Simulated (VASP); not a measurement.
# SnHgAs2 with PBE: from relaxation to properties

Wanted: the relaxed cell of SnHgAs2 and its properties. The steps: rough relaxation of the start cell, full relaxation (PBE), single point with fields (PBE), band structure (PBE), total and projected DOS (PBE), core levels (PBE), volume scan with PBE and fit for PBE. The cell is invented: it takes the structure of a Materials Project entry for CdSnAs2 (space group 166 there), with some of its atoms replaced by other elements, volume scaled by an estimate. It may not be a known or stable phase.

Program: VASP 6.6.1. Level of theory: PBE; plane waves and PAW (Hg, Sn_d, As); invented cell. Results are calculated unless marked as measured.

### Step 1. The structure

Before any relaxation, the start is as follows. It takes space group R-3m (No. 166, trigonal). The conventional cell has a = 4.092 Å, b = 4.092 Å, c = 20.162 Å, α = 90.00°, β = 90.00°, γ = 120.00°. Nearest to Hg lie 6 As at 2.91 Å. Nearest to Sn lie 6 As at 2.89 Å. Nearest to As lie 3 Sn at 2.89 Å and 3 Hg at 2.91 Å. It derives from CdSnAs2. it takes the structure of a Materials Project entry for CdSnAs2 (space group 166 there), with some of its atoms replaced by other elements, volume scaled by an estimate. Farther neighbours are not listed.

### Step 2. Rough relaxation of the start cell

The start is only an estimate, so a cheap relaxation brings it near a minimum before any careful run. PBE, the usual starting point, adds the gradient of the density.

INCAR

```
SYSTEM = SnHgAs2
PREC = Normal
ENCUT = 400
EDIFF = 1E-05
NELM = 60
ISMEAR = 0
SIGMA = 0.05
LREAL = .FALSE.
ALGO = Fast
GGA = PE
NBANDS = 24
LORBIT = 11
LWAVE = .FALSE.
LCHARG = .FALSE.
KPAR = 2
IBRION = 2
NSW = 40
ISIF = 3
EDIFFG = -0.04
```

POSCAR

```
SnHgAs2
1.0
    2.0460780000      1.1813040000      6.7208270000
   -2.0460780000      1.1813040000      6.7208270000
    0.0000000000     -2.3626080000      6.7208270000
Hg Sn As
1 1 2
Direct
    0.5000000000      0.5000000000      0.5000000000
    0.0000000000      0.0000000000      0.0000000000
    0.2505410000      0.2505410000      0.2505410000
    0.7494590000      0.7494590000      0.7494590000
```

KPOINTS

```
Automatic mesh
0
Gamma
5 5 5
0 0 0
```

The projector-augmented-wave data sets are Hg, Sn_d and As (PBE family, release 64).

Started as:

```console
$ mpirun -np 2 vasp_std
```

What it wrote:

```text
[banner, memory and clock lines left out]
running    2 mpi-ranks, on    1 nodes
 distrk:  each k-point on    1 cores,    2 groups
 distr:  one band on    1 cores,    1 groups

 POSCAR found type information on POSCAR HgSnAs
 POSCAR found :  3 types and       4 ions
 LDA part: xc-table for (Slater+PW92), standard interpolation
 POSCAR, INCAR and KPOINTS ok, starting setup
 FFT: planning ... GRIDC
 FFT: planning ... GRID_SOFT
 FFT: planning ... GRID
 WAVECAR not read
 entering main loop
       N       E                     dE             d eps       ncg     rms          rms(c)
DAV:   1     0.260774418665E+03    0.26077E+03   -0.14309E+04   928   0.143E+03
DAV:   2     0.103664080945E+02   -0.25041E+03   -0.24249E+03   960   0.408E+02
DAV:   3    -0.127518089865E+02   -0.23118E+02   -0.22580E+02  1184   0.113E+02
DAV:   4    -0.133477519342E+02   -0.59594E+00   -0.59541E+00   960   0.193E+01
DAV:   5    -0.133645594074E+02   -0.16807E-01   -0.16807E-01  1272   0.326E+00    0.522E+00
RMM:   6    -0.128848221305E+02    0.47974E+00   -0.12673E+00   914   0.621E+00    0.503E+00
RMM:   7    -0.128772145783E+02    0.76076E-02   -0.17956E-01   966   0.199E+00    0.246E+00
RMM:   8    -0.128763587871E+02    0.85579E-03   -0.23317E-02  1127   0.103E+00    0.705E-01
RMM:   9    -0.128771283324E+02   -0.76955E-03   -0.64390E-03  1142   0.538E-01    0.153E-01
RMM:  10    -0.128771913208E+02   -0.62988E-04   -0.12202E-03  1160   0.249E-01    0.497E-02
RMM:  11    -0.128772335894E+02   -0.42269E-04   -0.38414E-04  1083   0.133E-01    0.427E-02
RMM:  12    -0.128772374783E+02   -0.38889E-05   -0.12219E-04  1050   0.713E-02    0.951E-03
RMM:  13    -0.128772395974E+02   -0.21191E-05   -0.21311E-05   701   0.328E-02
   1 F= -.12877240E+02 E0= -.12875691E+02  d E =-.128772E+02
 curvature:   0.00 expect dE= 0.000E+00 dE for cont linesearch  0.000E+00
 trial: gam= 0.00000 g(F)=  0.114E-02 g(S)=  0.327E-01 ort = 0.000E+00 (trialstep = 0.100E+01)
 search vector abs. value=  0.339E-01
 bond charge predicted
       N       E                     dE             d eps       ncg     rms          rms(c)
DAV:   1    -0.132143041820E+02   -0.33707E+00   -0.71790E+00  1128   0.311E+01    0.359E+00
RMM:   2    -0.129368397848E+02    0.27746E+00   -0.66092E-01   935   0.807E+00    0.141E+00
RMM:   3    -0.128989391749E+02    0.37901E-01   -0.92621E-02   954   0.252E+00    0.890E-01
RMM:   4    -0.128911142059E+02    0.78250E-02   -0.28235E-02  1081   0.136E+00    0.128E-01
RMM:   5    -0.128913205165E+02   -0.20631E-03   -0.64340E-03  1094   0.635E-01    0.153E-01
RMM:   6    -0.128914405173E+02   -0.12000E-03   -0.17177E-03  1274   0.320E-01    0.300E-02
RMM:   7    -0.128914484608E+02   -0.79435E-05   -0.19354E-04  1206   0.992E-02    0.260E-02
RMM:   8    -0.128914489038E+02   -0.44306E-06   -0.32619E-05   726   0.479E-02
   2 F= -.12891449E+02 E0= -.12890085E+02  d E =-.142093E-01
[... from here on, the cycles between the ionic steps are left out ...]
   3 F= -.12891925E+02 E0= -.12890534E+02  d E =-.146853E-01
   4 F= -.12891922E+02 E0= -.12890524E+02  d E =-.146827E-01
   5 F= -.12891932E+02 E0= -.12890536E+02  d E =-.146926E-01
   6 F= -.12895012E+02 E0= -.12894047E+02  d E =-.308029E-02
   7 F= -.12897226E+02 E0= -.12896601E+02  d E =-.529427E-02
   8 F= -.12896281E+02 E0= -.12895710E+02  d E =-.434886E-02
   9 F= -.12897675E+02 E0= -.12897097E+02  d E =-.574278E-02
  10 F= -.12897681E+02 E0= -.12897104E+02  d E =-.574869E-02
 curvature:  -1.50 expect dE=-0.323E-03 dE for cont linesearch -0.336E-06
 trial: gam= 0.06836 g(F)=  0.179E-03 g(S)=  0.362E-04 ort =-0.297E-04 (trialstep = 0.138E+01)
 search vector abs. value=  0.229E-03
 bond charge predicted
       N       E                     dE             d eps       ncg     rms          rms(c)
DAV:   1    -0.128979023002E+02   -0.22128E-03   -0.98427E-03   912   0.517E-01    0.420E-02
RMM:   2    -0.128979198975E+02   -0.17597E-04   -0.47570E-04   895   0.121E-01    0.288E-02
RMM:   3    -0.128979199957E+02   -0.98266E-07   -0.47115E-05   776   0.412E-02
  11 F= -.12897920E+02 E0= -.12897342E+02  d E =-.239134E-03
 trial-energy change:   -0.000239  1 .order   -0.000235   -0.000293   -0.000176
 step:   3.4433(harm=  3.4433)  dis= 0.00801  next Energy=   -12.898047 (dE=-0.367E-03)
 reached required accuracy - stopping structural energy minimisation
```

Wall time 1.9 min (2 MPI ranks of Intel Xeon Platinum 8375C at 2.90GHz (Ice Lake), shared host); peak memory 0.45 GiB.

The logs omit lines about the potential files and the build; timing stands in the text.

Parts of OUTCAR (step 2):

```text
ion  position               nearest neighbor table
   1  0.500  0.500  0.500-   3 2.91   3 2.91   4 2.91   4 2.91   3 2.91   4 2.91
   2  0.000  0.000  0.000-   4 2.89   4 2.89   3 2.89   3 2.89   4 2.89   3 2.89
   3  0.251  0.251  0.251-   2 2.89   2 2.89   2 2.89   1 2.91   1 2.91   1 2.91
   4  0.749  0.749  0.749-   2 2.89   2 2.89   2 2.89   1 2.91   1 2.91   1 2.91

  LATTYP: Found a trigonal (rhomboedric) cell.
 ALAT       =     7.1240037820
 COS(alpha) =     0.8350219185

 Subroutine GETGRP returns: Found 12 space group operations
 (whereof 12 operations were pure point group operations)

The static configuration has the point symmetry D_3d.

 Found     19 irreducible k-points:

   k-points           NKPTS =     19   k-points in BZ     NKDIM =     19   number of bands    NBANDS=     24

   dimension x,y,z NGX =    36 NGY =   36 NGZ =   36
   dimension x,y,z NGXF=    72 NGYF=   72 NGZF=   72

   ENCUT  =  400.0 eV  29.40 Ry    5.42 a.u.  11.62 11.62 11.62*2*pi/ulx,y,z

   NELECT =      36.0000    total number of electrons

 k-points in reciprocal lattice and weights: Automatic mesh
   0.00000000  0.00000000  0.00000000       0.008
   0.20000000  0.00000000  0.00000000       0.048
   0.40000000 -0.00000000 -0.00000000       0.048
   0.20000000  0.20000000 -0.00000000       0.048
   0.40000000  0.20000000 -0.00000000       0.096
  -0.40000000  0.20000000  0.00000000       0.096
  -0.20000000  0.20000000  0.00000000       0.048
   0.40000000  0.40000000 -0.00000000       0.048
  -0.40000000  0.40000000  0.00000000       0.048
[...]
0.40000000  0.40000000  0.40000000       0.016
  -0.40000000  0.40000000  0.40000000       0.048

 average (electrostatic) potential at core
       1 -38.4889       2-102.0835       3 -49.6769       4 -49.6769

 E-fermi :   5.0515

 k-point     1 :       0.0000    0.0000    0.0000
  band No.  band energies     occupation
    ...
     13      -1.5392      2.00000
     14       3.4905      2.00000
     15       4.2866      2.00000
     16       4.5200      2.00000
     17       4.5200      2.00000
     18       5.3710      0.00000
     19       5.3710      0.00000
     20       7.0024      0.00000
     21       7.9571      0.00000
     22       7.9571      0.00000
    ...

 k-point     2 :       0.2000    0.0000    0.0000
  band No.  band energies     occupation
    ...
     14       1.3670      2.00000
     15       2.5660      2.00000
     16       3.9933      2.00000
     17       4.2393      2.00000
     18       4.7006      2.00000
     19       6.0545      0.00000
     20       6.8268      0.00000
     21       8.8860      0.00000
     22       9.1918      0.00000
     23       9.4711      0.00000
    ...

 k-point     3 :       0.4000   -0.0000   -0.0000
  band No.  band energies     occupation
    ...
     15       1.2215      2.00000
     16       3.3399      2.00000
     17       3.5694      2.00000
     18       4.0047      2.00000
     19       4.9060      1.99996
     20       5.1580      0.00258
     21       9.5243      0.00000
     22      10.1697      0.00000
     23      10.1792      0.00000
     24      10.8584      0.00000

  Total        0.0392771      0.0392772     -0.0288576      0.0000000     -0.0000000      0.0000000
  in kB        0.6609255      0.6609259     -0.4855930      0.0000000     -0.0000000      0.0000000
  external PRESSURE =       0.2787528 kB  Pullay stress =       0.0000000 kB

  energy-cutoff  :      400.00
  volume of cell :       95.21
      direct lattice vectors                 reciprocal lattice vectors
     2.009635676  1.160263997  6.805694935     0.248801316  0.143645470  0.048978589
    -2.009635676  1.160263997  6.805694935    -0.248801316  0.143645470  0.048978589
    -0.000000000 -2.320527995  6.805694935     0.000000000 -0.287290939  0.048978589

 POSITION                                       TOTAL-FORCE (eV/Angst)
 -----------------------------------------------------------------------------------
     -0.00000      0.00000     10.20854         0.000000     -0.000000     -0.000000
     -0.00000      0.00000     20.41708        -0.000000     -0.000000     -0.000000
     -0.00000      0.00000      5.13421        -0.000000      0.000000      0.024212
     -0.00000      0.00000     15.28287         0.000000     -0.000000     -0.024212
 -----------------------------------------------------------------------------------
    total drift:                               -0.000000     -0.000000      0.000000

  FREE ENERGIE OF THE ION-ELECTRON SYSTEM (eV)
  ---------------------------------------------------
  free  energy   TOTEN  =       -12.8979199957 eV

  energy  without entropy=      -12.8967641697  energy(sigma->0) =      -12.89734208

 reached required accuracy - stopping structural energy minimisation

 total charge
# of ion       s       p       d       tot
------------------------------------------
    1        0.784   0.326   9.322  10.432
    2        1.191   0.974  10.010  12.175
    3        1.281   1.379   0.029   2.690
    4        1.281   1.379   0.029   2.690
--------------------------------------------------
tot          4.538   4.059  19.389  27.986

[... 3 further parts left out ...]
```

CONTCAR:

```
SnHgAs2
   1.00000000000000
     2.0096356756144917    1.1602639974018323    6.8056949350638876
    -2.0096356756144917    1.1602639974018323    6.8056949350638876
    -0.0000000000000000   -2.3205279948036646    6.8056949350638876
  Hg              Sn              As
     1     1     2
Direct
     0.5000000000000000    0.5000000000000000    0.5000000000000000
     1.0000000000000000    1.0000000000000000    1.0000000000000000
     0.2514664998831490    0.2514664998831490    0.2514664998831490
     0.7485335001168509    0.7485335001168509    0.7485335001168509
```

The k-mesh is coarse for a metal. This relaxation is a rough one on cheap settings, only to bring the start near its minimum. The run keeps the 12 symmetry operations of its start, so it cannot find a distortion of lower symmetry.

Step by step:

| step | energy less that of the first step (eV) | largest force (eV/Å) | pressure (GPa) | volume (Å³) |
| --- | --- | --- | --- | --- |
| 1 | 0.0000 | 0.1088 | -1.45 | 97.47 |
| 2 | -0.0142 | 0.0575 | 0.47 | 94.38 |
| 3 | -0.0147 | 0.0645 | 0.31 | 94.79 |
| 4 | -0.0147 | 0.0668 | 0.15 | 94.91 |
| 5 | -0.0147 | 0.0655 | 0.20 | 94.86 |
| 6 | -0.0178 | 0.0557 | 0.16 | 94.97 |
| 7 | -0.0200 | 0.0482 | 0.07 | 95.10 |
| 8 | -0.0190 | 0.0287 | -0.11 | 95.35 |
| 9 | -0.0204 | 0.0426 | 0.00 | 95.20 |
| 10 | -0.0204 | 0.0430 | 0.00 | 95.19 |
| 11 | -0.0207 | 0.0242 | 0.03 | 95.21 |

```
conventional cell, symmetrised  before   after  change
                         a (Å)   4.092   4.019  -1.8 %
                         b (Å)   4.092   4.019  -1.8 %
                         c (Å)  20.162  20.417  +1.3 %
              volume (Å³/atom)   24.37   23.80  -2.3 %
```

The atoms that moved most (Å, as changes of fractional coordinates times the final cell):

| atom | dx | dy | dz | length |
| --- | --- | --- | --- | --- |
| As4 | 0.000 | 0.000 | -0.019 | 0.019 |
| As3 | 0.000 | 0.000 | 0.019 | 0.019 |

Final coordinates:

```
Hg Sn As
1.0
     2.00964    1.16026    6.80569
    -2.00964    1.16026    6.80569
     0.00000   -2.32053    6.80569
Hg Sn As
1 1 2
Direct
  0.50000 0.50000 0.50000
  0.00000 0.00000 0.00000
  0.25147 0.25147 0.25147
  0.74853 0.74853 0.74853
```

This step gave:

- electrons: 36
- bands: 24
- irreducible k-points: 19
- symmetry operations: 12
- free energy (TOTEN): -12.90 eV
- energy at zero smearing: -12.90 eV
- Fermi energy: 5.051 eV
- pressure: 0.02788 GPa
- metallic: yes
- SCF cycles over all ionic steps: 67

It ends with a largest force of 0.024 eV/Å and a pressure of 0.03 GPa.

(Part 1 of 6 ends here.)

[Lines on the potential files, build, host, timing and source positions are cut from VASP's logs without a mark.]

[Logs are printed without paths, hosts, clocks, repeated set-up lines and the standing remarks that a program may print on its own settings, such as how far it seeks lower states.]

[Hosts, paths, dates, database ids (printed as entryN), source tags and the programs' standing remarks are cut or masked in the printed files.]

[A measured line is paired with the nearest computed mode of its activity, which favours agreement.]

[In band tables of VASP the shares of atoms and orbitals are scaled to a sum of 1 inside the atoms' spheres.]
